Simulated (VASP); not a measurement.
Data:

```xyz
63
Lattice="10.9371 0.0000 0.0000 0.0000 10.9371 0.0000 0.0000 0.0000 10.9371" Properties=species:S:1:pos:R:3 pbc="T T T"
Si     5.4685     0.0000     0.0000
Si     6.8357     1.3671     1.3671
Si     8.2028     2.7343     0.0000
Si     9.5699     4.1014     1.3671
Si     8.2028     0.0000     2.7343
Si     9.5699     1.3671     4.1014
Si     0.0000     0.0000     0.0000
Si     1.3671     1.3671     1.3671
Si     2.7343     2.7343     0.0000
Si     4.1014     4.1014     1.3671
Si     5.4685     5.4685     0.0000
Si     6.8357     6.8357     1.3671
Si     8.2028     8.2028     0.0000
Si     9.5699     9.5699     1.3671
Si     2.7343     0.0000     2.7343
Si     4.1014     1.3671     4.1014
Si     5.4826     2.7288     2.7821
Si     8.1857     5.4379     2.7528
Si     9.5699     6.8357     4.1014
Si     5.4685     0.0000     5.4685
Si     6.8357     1.3671     6.8357
Si     8.1987     2.7363     5.4871
Si     9.5699     4.1014     6.8357
Si     8.2028     0.0000     8.2028
Si     9.5699     1.3671     9.5699
Si     0.0000     5.4685     0.0000
Si     1.3671     6.8357     1.3671
Si     2.7343     8.2028     0.0000
Si     4.1014     9.5699     1.3671
Si     0.0000     2.7343     2.7343
Si     1.3671     4.1014     4.1014
Si     2.7343     5.4685     2.7343
Si     4.1014     6.8357     4.1014
Si     5.4685     8.2028     2.7343
Si     6.8357     9.5699     4.1014
Si     0.0000     0.0000     5.4685
Si     1.3671     1.3671     6.8357
Si     2.7343     2.7343     5.4685
Si     4.1014     4.1014     6.8357
Si     6.8357     6.8357     6.8357
Si     8.2028     8.2028     5.4685
Si     9.5699     9.5699     6.8357
Si     2.7343     0.0000     8.2028
Si     4.1014     1.3671     9.5699
Si     5.4685     2.7343     8.2028
Si     6.8357     4.1014     9.5699
Si     8.2028     5.4685     8.2028
Si     9.5699     6.8357     9.5699
Si     0.0000     8.2028     2.7343
Si     1.3671     9.5699     4.1014
Si     0.0000     5.4685     5.4685
Si     1.3671     6.8357     6.8357
Si     2.7343     8.2028     5.4685
Si     4.1014     9.5699     6.8357
Si     0.0000     2.7343     8.2028
Si     1.3671     4.1014     9.5699
Si     2.7343     5.4685     8.2028
Si     4.1014     6.8357     9.5699
Si     5.4685     8.2028     8.2028
Si     6.8357     9.5699     9.5699
Si     0.0000     8.2028     8.2028
Si     1.3671     9.5699     9.5699
P      5.4307     5.4393     5.4550
```
Cell charge -1.

All values below come from PBE GGA, VASP's PBE PAW potentials (set 64) (plane waves; VASP). Numerical set-up: PREC = Normal, LREAL = Auto, ISYM = 0, NELECT = 254.0, EDIFF = 1E-5, 400 eV cut-off, 1×1×1 Γ-centred mesh, Gaussian smearing of 0.050 eV, potentials Si P.

The cell is charged, with a uniform compensating background. The supercell is sampled at Γ alone, which is coarse: total energies, pressure and levels can be off, energies of defects by several tenths of an eV.

Question: The ions are relaxed. Predict the relaxed structure.

Answer: 
```xyz
63
Lattice="10.9371 0.0000 0.0000 0.0000 10.9371 0.0000 0.0000 0.0000 10.9371" Properties=species:S:1:pos:R:3 pbc="T T T"
Si     5.4843    10.9192    10.9194
Si     6.8378     1.3600     1.3613
Si     8.2083     2.7269    10.9324
Si     9.5754     4.0975     1.3609
Si     8.2072    10.9317     2.7285
Si     9.5747     1.3596     4.0980
Si     0.0094    10.9265    10.9274
Si     1.3759     1.3647     1.3679
Si     2.7585     2.7430     0.0218
Si     4.1459     4.1064     1.4150
Si     5.4724     5.4628     0.0068
Si     6.8293     6.7903     1.4134
Si     8.1930     8.1776     0.0213
Si     9.5713     9.5598     1.3677
Si     2.7581     0.0183     2.7460
Si     4.1451     1.4132     4.1062
Si     5.5718     2.7548     2.7540
Si     8.1812     5.3645     2.7535
Si     9.5223     6.7899     4.1063
Si     5.4728     0.0068     5.4627
Si     6.8289     1.4082     6.7965
Si     8.1889     2.7466     5.3789
Si     9.5276     4.1056     6.7977
Si     8.1922     0.0155     8.1805
Si     9.5701     1.3643     9.5603
Si     0.0157     5.4507    10.9198
Si     1.3654     6.8201     1.3890
Si     2.7260     8.2090     0.0248
Si     4.1150     9.5698     1.3890
Si     0.0032     2.7283     2.7287
Si     1.3574     4.1016     4.1027
Si     2.7615     5.4622     2.7761
Si     4.1196     6.8164     4.1972
Si     5.4728     8.1735     2.7752
Si     6.8342     9.5776     4.1025
Si     0.0158    10.9196     5.4508
Si     1.3663     1.3867     6.8220
Si     2.7625     2.7742     5.4639
Si     4.1202     4.1962     6.8175
Si     6.7377     6.8154     6.8177
Si     8.1619     8.1729     5.4636
Si     9.5488     9.5688     6.8220
Si     2.7255     0.0227     8.2103
Si     4.1138     1.3875     9.5703
Si     5.4714     2.7743     8.1756
Si     6.8335     4.1013     9.5785
Si     8.1610     5.4625     8.1755
Si     9.5481     6.8212     9.5700
Si    10.9179     8.1779     2.7462
Si     1.3784     9.5576     4.0952
Si    10.9284     5.4625     5.4632
Si     1.3379     6.8442     6.8466
Si     2.7271     8.2084     5.4957
Si     4.0915     9.5981     6.8473
Si    10.9205     2.7427     8.1820
Si     1.3799     4.0922     9.5613
Si     2.7259     5.4926     8.2106
Si     4.0894     6.8449     9.5978
Si     5.4427     8.2089     8.2110
Si     6.8432     9.5562     9.5605
Si    10.9127     8.2093     8.2102
Si     1.3675     9.5673     9.5690
P      5.5031     5.4327     5.4330
```
Cell charge -1.

Question: How much energy does the relaxation gain?

Answer: The energy (σ→0) changes by -3.3 meV/atom, in 16 ionic steps.

The cell is a supercell with a defect, built from Si (diamond): P_Si-vac_Si, charge -1. The run is not spin-polarised, so no state with unpaired spins was tried. It ends with two electrons shared about evenly between two nearly degenerate levels, and the three silicon atoms next to the vacancy stay nearly equivalent. A structure in which two of them pair up (a Jahn–Teller distortion), or a spin-polarised state, may lie lower.
